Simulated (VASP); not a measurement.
These are LDA (Ceperley-Alder, Perdew-Zunger), VASP's LDA PAW potentials (set 64) (plane waves; VASP) values and carry that method's errors.

VASP input:

File POSCAR:
```
P atom
12.0
  1.0000000000   0.0000000000   0.0000000000
  0.0000000000   1.0416666667   0.0000000000
  0.0000000000   0.0000000000   1.0833333333
P
1
Direct
  0.0000000000   0.0000000000   0.0000000000
```

KPOINTS:
```
Automatic
0
Gamma
 1 1 1
```

**INCAR**
```
! general
SYSTEM   =  P atom
PREC     =  Normal
ENCUT    =  520
LREAL    =  F
LASPH    =  T
ISYM     =  0

! electronic loop
EDIFF    =  1E-6
NELM     =  200
ALGO     =  All

! smearing
ISMEAR   =  0
SIGMA    =  0.01

! spin
ISPIN    =  2
MAGMOM   =  3
NUPDOWN  =  3

! output
LWAVE    =  F
LCHARG   =  F
LORBIT   =  10
```

POTCAR, in this order: P (LDA.64 set). Program: vasp_gam. Read from the step before: WAVECAR.

The run wrote:

OUTCAR:
```
 ion  position               nearest neighbor table
   1  0.000  0.000  0.000-
 Subroutine IBZKPT returns following result:
 Found      1 irreducible k-points:

 Following reciprocal coordinates:
            Coordinates               Weight
  0.000000  0.000000  0.000000      1.000000
   k-points           NKPTS =      1   k-points in BZ     NKDIM =      1   number of bands    NBANDS=      8
   number of dos      NEDOS =    301   number of ions     NIONS =      1
   total plane-waves  NPLWV = 392000
   dimension x,y,z NGX =    70 NGY =   70 NGZ =   80
   dimension x,y,z NGXF=   140 NGYF=  140 NGZF=  160
   ions per type =               1
   PREC   = normal    normal or accurate (medium, high low for compatibility)
   ISTART =      1    job   : 0-new  1-cont  2-samecut
   ICHARG =      0    charge: 1-file 2-atom 10-const
   ISPIN  =      2    spin polarized calculation?
   LNONCOLLINEAR =      F non collinear calculations
   LSORBIT =      F    spin-orbit coupling
   INIWAV =      1    electr: 0-lowe 1-rand  2-diag
   ENCUT  =  520.0 eV  38.22 Ry    6.18 a.u.  22.31 23.24 24.17*2*pi/ulx,y,z
   NELM   =    200;   NELMIN=  2; NELMDL=  0     # of ELM steps
   EDIFF  = 0.1E-05   stopping-criterion for ELM
   LREAL  =      F    real-space projection
   NLSPLINE    = F    spline interpolate recip. space projectors
   LMAXMIX     =    2 max onsite mixed and CHGCAR
   VOSKOWN=      0    Vosko Wilk Nusair interpolation
   EDIFFG = 0.1E-04   stopping-criterion for IOM
   NSW    =      0    number of steps for IOM
   NBLOCK =      1;   KBLOCK =      1    inner block; outer block
   IBRION =     -1    ionic relax: 0-MD 1-quasi-New 2-CG
   NFREE  =      0    steps in history (QN), initial steepest desc. (CG)
   ISIF   =      2    stress and relaxation
   ISYM   =      0    0-nonsym 1-usesym 2-fastsym
   TEIN   =    0.0    initial temperature
   TEBEG  =    0.0;   TEEND  =   0.0 temperature during run
   SMASS  =  -3.00    Nose mass-parameter (am)
   PSTRESS=    0.0 pullay stress
   NELECT =       5.0000    total number of electrons
...
```

**OSZICAR**
```
       N       E                     dE             d eps       ncg     rms           ort
SDA:   1    -0.151060516251E+01   -0.15106E+01    0.00000E+00     8   0.282E-08   0.000E+00
CGA:   2    -0.151060516316E+01   -0.64350E-09   -0.83755E-09     8   0.221E-09  -0.653E-09
   1 F= -.15106052E+01 E0= -.15106052E+01  d E =-.358949E-27  mag=     3.0000
```

### OUTCAR
```
------------------------ aborting loop because EDIFF is reached ----------------------------------------
  FORCE on cell =-STRESS in cart. coord.  units (eV):
  Direction    XX          YY          ZZ          XY          YZ          ZX
  --------------------------------------------------------------------------------------
  Total       -0.0033605     -0.0035560     -0.0035055     -0.0000000     -0.0000000      0.0000000
  in kB       -0.0027611     -0.0029217     -0.0028802     -0.0000000     -0.0000000      0.0000000
  external PRESSURE =      -0.0028543 kB  Pullay stress =       0.0000000 kB
  volume of cell :     1950.00
      direct lattice vectors                 reciprocal lattice vectors
    12.000000000  0.000000000  0.000000000     0.083333333  0.000000000  0.000000000
     0.000000000 12.500000000  0.000000000     0.000000000  0.080000000  0.000000000
     0.000000000  0.000000000 13.000000000     0.000000000  0.000000000  0.076923077
 POSITION                                       TOTAL-FORCE (eV/Angst)
 -----------------------------------------------------------------------------------
      0.00000      0.00000      0.00000        -0.000000      0.000000     -0.000000
 -----------------------------------------------------------------------------------
    total drift:                               -0.000000      0.000000     -0.000000
  FREE ENERGIE OF THE ION-ELECTRON SYSTEM (eV)
  ---------------------------------------------------
  free  energy   TOTEN  =        -1.5106051632 eV

  energy  without entropy=       -1.5106051632  energy(sigma->0) =       -1.51060516

 total charge

# of ion       s       p       d       tot
------------------------------------------
    1        1.150   1.189   0.000   2.340

 magnetization (x)

# of ion       s       p       d       tot
------------------------------------------
    1        0.019   1.189   0.000   1.208
```
(Selected blocks of OUTCAR.)

### OUTCAR
```
 val. band max:       -6.1380165731   @ k =   0.0000   0.0000   0.0000

 cond. band min:      -4.0617336951   @ k =   0.0000   0.0000   0.0000


 Fermi energy:        -6.0616000104

 spin component 1

 k-point     1 :       0.0000    0.0000    0.0000
  band No.  band energies     occupation
      1     -14.6102      1.00000
      2      -6.1380      1.00000
      3      -6.1380      1.00000
      4      -6.1380      1.00000
      5      -0.4017      0.00000
      6       0.5842      0.00000
      7       0.6807      0.00000
      8       0.7418      0.00000

 Fermi energy:       -12.1986365532

 spin component 2

 k-point     1 :       0.0000    0.0000    0.0000
  band No.  band energies     occupation
      1     -12.2840      1.00000
      2      -4.0617      0.00000
      3      -4.0617      0.00000
      4      -4.0616      0.00000
      5      -0.2058      0.00000
      6       0.7357      0.00000
      7       0.7958      0.00000
      8       0.8647      0.00000
```

The atom is in its quartet ground state: the three spin-up 3p levels are filled and the spin-down ones are empty.

The cell is a free atom in a box.
